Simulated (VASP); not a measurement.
# NaB3 under several levels and settings, part 2 of 6

Aim: see what NaB3 gives as the level of theory, the job and the settings change. The cell is generated by rule, not measured, and may not be a known phase.

VASP 6.6.1, plane waves and PAW; the level of theory is named at each step.

Still holding for the runs below: The k-mesh is coarse for a metal.

So far, pressure (GPa): step 2 (rough relaxation of the start cell) 0.0894.

### 3. Second relaxation

Level of this step: PBE; plane waves and PAW (Na_pv, B); invented cell (VASP).

A relaxation keeps the plane waves of the cell it began with, so it is repeated from the new cell, on a basis made for it.

The input, INCAR:

```
SYSTEM = NaB3
PREC = Normal
ENCUT = 420
EDIFF = 1E-05
NELM = 60
ISMEAR = -1
SIGMA = 0.05
LREAL = .FALSE.
ALGO = Fast
GGA = PE
NBANDS = 14
LORBIT = 11
LWAVE = .FALSE.
LCHARG = .FALSE.
KPAR = 2
IBRION = 2
NSW = 40
ISIF = 3
EDIFFG = -0.04
```

The input, POSCAR:

```
NaB3
1.0
    3.4226944400      0.0000000000      0.0000000000
   -1.7113472200      2.9641403400      0.0000000000
    0.0000000000      0.0000000000      4.9504659700
Na B
1 3
Direct
    0.0000000000      0.0000000000      0.5000000000
    0.8331059390      0.1668940610      0.0000000000
    0.8331059390      0.6662118780      0.0000000000
    0.3337881220      0.1668940610      0.0000000000
```

The input, KPOINTS:

```
Automatic mesh
0
Gamma
6 6 4
0 0 0
```

Potentials, in the order of the species: Na_pv and B (PBE family, release 64).

The cell reached was symmetrised within 0.01 Å before this step, which raises the operations from 6 to 12, which the run then keeps.

The run is started by

```
$ mpirun -np 2 vasp_std
```

Numbers of over 12 decimals in the logs are rounded to 6 here.

Output:

```text
[... set-up lines as in an earlier step ...]
 entering main loop
       N       E                     dE             d eps       ncg     rms          rms(c)
DAV:   1     0.629357536412E+02    0.62936E+02   -0.69407E+03   588   0.987E+02
DAV:   2    -0.184064668717E+02   -0.81342E+02   -0.73707E+02   660   0.246E+02
DAV:   3    -0.225702068611E+02   -0.41637E+01   -0.40598E+01   762   0.552E+01
DAV:   4    -0.226317962743E+02   -0.61589E-01   -0.61530E-01   642   0.693E+00
DAV:   5    -0.226329300108E+02   -0.11337E-02   -0.11337E-02   780   0.883E-01    0.604E+00
RMM:   6    -0.201607960196E+02    0.24721E+01   -0.14883E+00   591   0.584E+00    0.334E+00
RMM:   7    -0.195656002946E+02    0.59520E+00   -0.31625E+00   611   0.710E+00    0.174E+00
RMM:   8    -0.194220383358E+02    0.14356E+00   -0.41362E-01   594   0.378E+00    0.796E-01
RMM:   9    -0.194407669932E+02   -0.18729E-01   -0.50187E-02   605   0.185E+00    0.756E-01
RMM:  10    -0.194007459098E+02    0.40021E-01   -0.31664E-02   592   0.980E-01    0.760E-02
RMM:  11    -0.194010076632E+02   -0.26175E-03   -0.23319E-03   650   0.355E-01    0.697E-02
RMM:  12    -0.194014511626E+02   -0.44350E-03   -0.44540E-04   641   0.195E-01    0.787E-02
RMM:  13    -0.194012782317E+02    0.17293E-03   -0.34152E-04   610   0.119E-01    0.735E-02
RMM:  14    -0.194010302032E+02    0.24803E-03   -0.32110E-04   544   0.925E-02    0.307E-02
RMM:  15    -0.194010290124E+02    0.11907E-05   -0.30746E-05   539   0.430E-02
   1 F= -.19401029E+02 E0= -.19386485E+02  d E =-.194010E+02
 curvature:   0.00 expect dE= 0.000E+00 dE for cont linesearch  0.000E+00
 trial: gam= 0.00000 g(F)=  0.175E-04 g(S)=  0.677E-03 ort = 0.000E+00 (trialstep = 0.100E+01)
 search vector abs. value=  0.695E-03
 bond charge predicted
       N       E                     dE             d eps       ncg     rms          rms(c)
DAV:   1    -0.194021388337E+02   -0.11086E-02   -0.31888E-02   666   0.260E+00    0.221E-01
RMM:   2    -0.194011866298E+02    0.95220E-03   -0.10988E-03   594   0.359E-01    0.107E-01
RMM:   3    -0.194009905769E+02    0.19605E-03   -0.27214E-04   600   0.180E-01    0.383E-02
RMM:   4    -0.194009547690E+02    0.35808E-04   -0.46751E-05   481   0.667E-02    0.353E-03
RMM:   5    -0.194009537466E+02    0.10224E-05   -0.15479E-05   411   0.440E-02
   2 F= -.19400954E+02 E0= -.19386230E+02  d E =0.752658E-04
 trial-energy change:    0.000075  1 .order   -0.000213   -0.000695    0.000269
 step:   0.7207(harm=  0.7207)  dis= 0.00033  next Energy=   -19.401279 (dE=-0.250E-03)
 reached required accuracy - stopping structural energy minimisation
```

Elapsed: 8.4 s, on 2 MPI ranks of AMD EPYC 7R43, shared host; peak memory 0.19 GiB; 15 s of CPU time.

From OUTCAR (step 3):

```text
  LATTYP: Found a hexagonal cell.
 ALAT       =     3.4226944400
 C/A-ratio  =     1.4463651538

 Subroutine GETGRP returns: Found 12 space group operations
 (whereof 12 operations were pure point group operations)

The static configuration has the point symmetry D_3h.

 Found     21 irreducible k-points:

   k-points           NKPTS =     21   k-points in BZ     NKDIM =     21   number of bands    NBANDS=     14

   dimension x,y,z NGX =    18 NGY =   18 NGZ =   28
   dimension x,y,z NGXF=    36 NGYF=   36 NGZF=   56

   ENCUT  =  420.0 eV  30.87 Ry    5.56 a.u.   5.72  5.72  8.27*2*pi/ulx,y,z

   NELECT =      16.0000    total number of electrons

 E-fermi :   3.2330

 k-point     1 :       0.0000    0.0000    0.0000
  band No.  band energies     occupation
    ...
      5      -3.2440      2.00000
      6      -1.7165      2.00000
      7       2.2730      2.00000
      8       2.2730      2.00000
      9       2.8164      1.99952
     10       7.4529      0.00000
     11       7.4529      0.00000
     12      10.2712      0.00000
     13      10.2712      0.00000
     14      12.6845      0.00000

 k-point     2 :       0.1667   -0.0000    0.0000
  band No.  band energies     occupation
    ...
      4      -9.1724      2.00000
      5      -3.6576      2.00000
      6      -1.3090      2.00000
      7       1.0713      2.00000
      8       2.0627      2.00000
      9       3.3017      0.40392
     10       8.1180      0.00000
     11       8.2663      0.00000
     12       8.5709      0.00000
     13       9.8625      0.00000
    ...

  Total       -0.0842607     -0.0842607     -0.0124986      0.0000000     -0.0000000      0.0000000
  in kB       -2.6752034     -2.6752034     -0.3968188      0.0000000     -0.0000000      0.0000000
  external PRESSURE =      -1.9157418 kB  Pullay stress =       0.0000000 kB

  energy-cutoff  :      420.00
  volume of cell :       50.46
      direct lattice vectors                 reciprocal lattice vectors
     3.427034393 -0.000000000  0.000000000     0.291797480  0.168469353 -0.000000000
    -1.713517197  2.967898850  0.000000000     0.000000000  0.336938707 -0.000000000
     0.000000000  0.000000000  4.961481980    -0.000000000 -0.000000000  0.201552682

 POSITION                                       TOTAL-FORCE (eV/Angst)
 -----------------------------------------------------------------------------------
      1.71352      2.96790      2.48074        -0.000000      0.000000      0.000000
      2.56865      0.49559      4.96148         0.015095     -0.008715     -0.000000
      1.71352      1.97672      0.00000        -0.000000      0.017430      0.000000
      0.85839      0.49559      4.96148        -0.015095     -0.008715     -0.000000
 -----------------------------------------------------------------------------------
    total drift:                                0.000000     -0.000000     -0.000000

  FREE ENERGIE OF THE ION-ELECTRON SYSTEM (eV)
  ---------------------------------------------------
  free  energy   TOTEN  =       -19.4009537466 eV

  energy  without entropy=      -19.3715055758  energy(sigma->0) =      -19.38622966

 total charge
# of ion       s       p       d       tot
------------------------------------------
    1        0.075   5.991   0.000   6.066
    2        0.697   1.254   0.000   1.951
    3        0.697   1.254   0.000   1.951
    4        0.697   1.254   0.000   1.951
--------------------------------------------------
tot          2.166   9.753   0.000  11.920

[... 1 part as in an earlier step ...]

[... 7 further parts left out ...]
```

CONTCAR:

```
NaB3
   1.00000000000000
     3.4270343934527405   -0.0000000000000000    0.0000000000000000
    -1.7135171967263703    2.9678988499624972    0.0000000000000000
     0.0000000000000000    0.0000000000000000    4.9614819804813619
  Na              B
     1     3
Direct
     1.0000000000000000    1.0000000000000000    0.5000000000000000
     0.8330165201376576    0.1669834798623424    1.0000000000000000
     0.8330165201376576    0.6660330402753152    0.0000000000000000
     0.3339669597246848    0.1669834798623424    1.0000000000000000
```

The run keeps the 12 symmetry operations of its start, so it cannot find a distortion of lower symmetry.

Step by step:

| step | energy less that of the first step (eV) | largest force (eV/Å) | pressure (GPa) | volume (Å³) |
| --- | --- | --- | --- | --- |
| 1 | 0.0000 | 0.0110 | 0.42 | 50.22 |
| 2 | 0.0001 | 0.0174 | -0.19 | 50.46 |

| conventional cell, symmetrised | before | after | change |
| --- | --- | --- | --- |
| a (Å) | 3.423 | 3.427 | +0.1 % |
| b (Å) | 3.423 | 3.427 | +0.1 % |
| c (Å) | 4.950 | 4.961 | +0.2 % |
| volume (Å³/atom) | 12.56 | 12.62 | +0.5 % |

Final coordinates:

```cif
data_structure
_symmetry_space_group_name_H-M 'P 1'
_symmetry_Int_Tables_number 1
_cell_length_a 3.4270
_cell_length_b 3.4270
_cell_length_c 4.9615
_cell_angle_alpha 90.000
_cell_angle_beta 90.000
_cell_angle_gamma 120.000
_cell_volume 50.46
loop_
_atom_site_label
_atom_site_type_symbol
_atom_site_fract_x
_atom_site_fract_y
_atom_site_fract_z
_atom_site_occupancy
Na1 Na 0.00000 0.00000 0.50000 1
B2 B 0.83302 0.16698 0.00000 1
B3 B 0.83302 0.66603 0.00000 1
B4 B 0.33397 0.16698 0.00000 1
```

This step gave:

| Item | Value |
| --- | --- |
| irreducible k-points | 21 |
| symmetry operations | 12 |
| free energy (TOTEN) | -19.40 eV |
| energy at zero smearing | -19.39 eV |
| Fermi energy | 3.233 eV |
| pressure | -0.1916 GPa |
| SCF cycles over all ionic steps | 20 |

It ends with a largest force of 0.017 eV/Å and a pressure of -0.19 GPa.

### 4. Reference run

A single point writes out density, ELF and potential.

The input, INCAR:

```
SYSTEM = NaB3
PREC = Accurate
ENCUT = 420
EDIFF = 1E-06
NELM = 100
ISMEAR = -1
SIGMA = 0.05
LREAL = .FALSE.
ALGO = Normal
GGA = PE
NBANDS = 14
LORBIT = 11
LWAVE = .FALSE.
LCHARG = .TRUE.
ISIF = 2
LELF = .TRUE.
LVHAR = .TRUE.
```

The input, POSCAR:

```
NaB3
1.0
    3.4270343935      0.0000000000      0.0000000000
   -1.7135171967      2.9678988500      0.0000000000
    0.0000000000      0.0000000000      4.9614819805
Na B
1 3
Direct
    0.0000000000      0.0000000000      0.5000000000
    0.8330165201      0.1669834799      0.0000000000
    0.8330165201      0.6660330403      0.0000000000
    0.3339669597      0.1669834799      0.0000000000
```

The input, KPOINTS:

```
Automatic mesh
0
Gamma
7 7 4
0 0 0
```

The run is started by

```
$ mpirun -np 2 vasp_std
```

Output:

```text
[banner, memory and clock lines left out]
running    2 mpi-ranks, on    1 nodes
 distrk:  each k-point on    2 cores,    1 groups
 distr:  one band on    1 cores,    2 groups

 POSCAR found type information on POSCAR NaB
 POSCAR found :  2 types and       4 ions
 LDA part: xc-table for (Slater+PW92), standard interpolation
 POSCAR, INCAR and KPOINTS ok, starting setup
 FFT: planning ... GRIDC
 FFT: planning ... GRID_SOFT
 FFT: planning ... GRID
 WAVECAR not read
 entering main loop
       N       E                     dE             d eps       ncg     rms          rms(c)
DAV:   1     0.638109522740E+02    0.63811E+02   -0.69380E+03   678   0.978E+02
DAV:   2    -0.181450739623E+02   -0.81956E+02   -0.75371E+02   752   0.247E+02
DAV:   3    -0.224759866893E+02   -0.43309E+01   -0.42431E+01   908   0.549E+01
DAV:   4    -0.225411647751E+02   -0.65178E-01   -0.65146E-01   732   0.669E+00
DAV:   5    -0.225422445664E+02   -0.10798E-02   -0.10797E-02   864   0.845E-01    0.580E+00
DAV:   6    -0.202625322170E+02    0.22797E+01   -0.15013E+00   852   0.802E+00    0.322E+00
DAV:   7    -0.194836786355E+02    0.77885E+00   -0.22932E+00   860   0.862E+00    0.110E+00
DAV:   8    -0.194872703335E+02   -0.35917E-02   -0.35799E-01   818   0.417E+00    0.796E-01
DAV:   9    -0.194570919147E+02    0.30178E-01   -0.24731E-02   798   0.124E+00    0.269E-01
DAV:  10    -0.194503571593E+02    0.67348E-02   -0.10413E-02   856   0.748E-01    0.669E-02
DAV:  11    -0.194505848259E+02   -0.22767E-03   -0.95811E-04   702   0.242E-01    0.408E-02
DAV:  12    -0.194504816439E+02    0.10318E-03   -0.10742E-04   888   0.739E-02    0.110E-02
DAV:  13    -0.194504807385E+02    0.90535E-06   -0.39250E-05   786   0.368E-02    0.231E-03
DAV:  14    -0.194504820160E+02   -0.12775E-05   -0.21687E-06   684   0.970E-03    0.758E-04
DAV:  15    -0.194504819741E+02    0.41946E-07   -0.12255E-07   486   0.231E-03
   1 F= -.19450482E+02 E0= -.19440042E+02  d E =-.208801E-01
```

The job ended after 14 s (2 MPI ranks; peak memory 0.2 GiB).

Parts of OUTCAR (step 4):

```text
  LATTYP: Found a hexagonal cell.
 ALAT       =     3.4270343935
 C/A-ratio  =     1.4477479391

The static configuration has the point symmetry D_3h.

 Found     24 irreducible k-points:

   dimension x,y,z NGX =    24 NGY =   24 NGZ =   36
   dimension x,y,z NGXF=    48 NGYF=   48 NGZF=   72

   ENCUT  =  420.0 eV  30.87 Ry    5.56 a.u.   5.73  5.73  8.29*2*pi/ulx,y,z

   NELECT =      16.0000    total number of electrons

 E-fermi :   3.0562

 k-point     1 :       0.0000    0.0000    0.0000
  band No.  band energies     occupation
    ...
      5      -3.1596      2.00000
      6      -1.6812      2.00000
      7       2.3646      2.00000
      8       2.3646      2.00000
      9       2.7964      1.98898
     10       7.5192      0.00000
     11       7.5192      0.00000
     12      10.3194      0.00000
     13      10.3194      0.00000
     14      12.7555      0.00000

 k-point     2 :       0.1429    0.0000    0.0000
  band No.  band energies     occupation
    ...
      4      -9.1852      2.00000
      5      -3.4637      2.00000
      6      -1.3812      2.00000
      7       1.4063      2.00000
      8       2.2006      2.00000
      9       3.1604      0.22140
     10       8.0202      0.00000
     11       8.3975      0.00000
     12       8.7417      0.00000
     13      10.0033      0.00000
    ...

  Total        0.1685247      0.1685247     -0.2790361      0.0000000     -0.0000000      0.0000000
  in kB        5.3505106      5.3505106     -8.8591488      0.0000000     -0.0000000      0.0000000
  external PRESSURE =       0.6139575 kB  Pullay stress =       0.0000000 kB

  energy-cutoff  :      420.00
  volume of cell :       50.46
      direct lattice vectors                 reciprocal lattice vectors
     3.427034394  0.000000000  0.000000000     0.291797480  0.168469353  0.000000000
    -1.713517197  2.967898850  0.000000000     0.000000000  0.336938707  0.000000000
     0.000000000  0.000000000  4.961481981     0.000000000  0.000000000  0.201552682

 POSITION                                       TOTAL-FORCE (eV/Angst)
 -----------------------------------------------------------------------------------
      0.00000      0.00000      2.48074         0.000000     -0.000000     -0.000000
      2.56865      0.49559      0.00000         0.007790     -0.004497      0.000000
      1.71352      1.97672      0.00000         0.000000      0.008995      0.000000
      0.85839      0.49559      0.00000        -0.007790     -0.004497      0.000000
 -----------------------------------------------------------------------------------
    total drift:                               -0.000000      0.000000      0.000000

  FREE ENERGIE OF THE ION-ELECTRON SYSTEM (eV)
  ---------------------------------------------------
  free  energy   TOTEN  =       -19.4504819741 eV

  energy  without entropy=      -19.4296019034  energy(sigma->0) =      -19.44004194

 total charge
# of ion       s       p       d       tot
------------------------------------------
    1        0.074   5.991   0.000   6.065
    2        0.699   1.256   0.000   1.955
    3        0.699   1.256   0.000   1.955
    4        0.699   1.256   0.000   1.955
--------------------------------------------------
tot          2.172   9.758   0.000  11.930

[... 2 parts as in an earlier step ...]

[... 7 further parts left out ...]
```

This step gave:

- SCF cycles: 15
- irreducible k-points: 24
- free energy (TOTEN): -19.45 eV
- energy at zero smearing: -19.44 eV
- Fermi energy: 3.056 eV
- pressure: 0.06140 GPa

ELF in the ab plane at fractional z = 0.000, with atoms of B within 0.2 Å of it. It is the smooth field of the valence electrons, not physical close to the nuclei.

Ten even steps from '0' (0.03) to '9' (0.85), each cell a mean:
```
89998888889998
89987556799987
79974224799744
78731014786202
87510025873003
87411147973137
97533579986689
98767899998999
88888789988988
79996447888644
79961027986102
89830048983003
88731379973136
88866799976678
```
Columns run along a (3.4 Å), rows up along b (3.4 Å). Atoms in or near the plane, at fractional coordinates: B at (0.83, 0.17), B at (0.83, 0.67), B at (0.33, 0.17).

Electrostatic potential energy in the ab plane at fractional z = 0.000, with atoms of B within 0.2 Å of it. With pseudopotentials it is smooth inside the atoms' cores, unlike the true potential.

Ten even steps from '0' (-30 eV) to '9' (6 eV), each cell a mean:
```
55445788754455
25678898876421
05789999874010
06899999851583
37899998722982
68999998512521
78999987510015
67888766543455
36775312566421
05741100463010
05405930440593
25129822512982
55015215502521
65100257510014
```
Columns run along a (3.4 Å; values clipped at the 3rd and 97th percentile), rows up along b (3.4 Å). Atoms in or near the plane, at fractional coordinates: B at (0.83, 0.17), B at (0.83, 0.67), B at (0.33, 0.17).

Valence density in the ab plane at fractional z = 0.000, with atoms of B within 0.2 Å of it. It is the smooth field of the valence electrons, not physical close to the nuclei.

Ten even steps from '_' (0.11 e/Å³) to '@' (0.88 e/Å³), each cell a mean:
```
@@@@@@##**==----==**%%@@@@@@
@@@@##++--::..::--++##@@@@@@
@@##++::..____..--++%%@@%%@@
%%++--..______..--**%%**++##
##==::________::==####====%%
**--..______..--**%%%%**%%%%
++--........--++%%@@@@@@@@%%
++==--::--==**%%@@@@@@@@@@%%
##++==++**##%%@@@@@@@@@@@@%%
%%######%%%%%%@@@@@@@@@@%%%%
@@@@@@@@**++##@@@@@@@@**++##
@@@@@@%%====%%@@@@@@%%====%%
@@@@@@%%**##%%%%%%@@%%**%%@@
@@@@@@@@%%##******##%%@@@@@@
```
Columns run along a (3.4 Å), rows up along b (3.4 Å). Atoms in or near the plane, at fractional coordinates: B at (0.83, 0.17), B at (0.83, 0.67), B at (0.33, 0.17).

In this run the pressure is 0.06 GPa, with stress components up to 0.89 GPa and forces up to 0.009 eV/Å, so either the cell is not fully relaxed at these settings or the loop stopped before the stress settled.

(Continued in part 3 of 6.)

[Lines on the potential files, build, host, timing and source positions are cut from VASP's logs without a mark.]

[Logs are printed without paths, hosts, clocks, repeated set-up lines and the standing remarks that a program may print on its own settings, such as how far it seeks lower states.]

[Hosts, paths, dates, database ids (printed as entryN), source tags and the programs' standing remarks are cut or masked in the printed files.]

[A measured line is paired with the nearest computed mode of its activity, which favours agreement.]

[In band tables of VASP the shares of atoms and orbitals are scaled to a sum of 1 inside the atoms' spheres.]
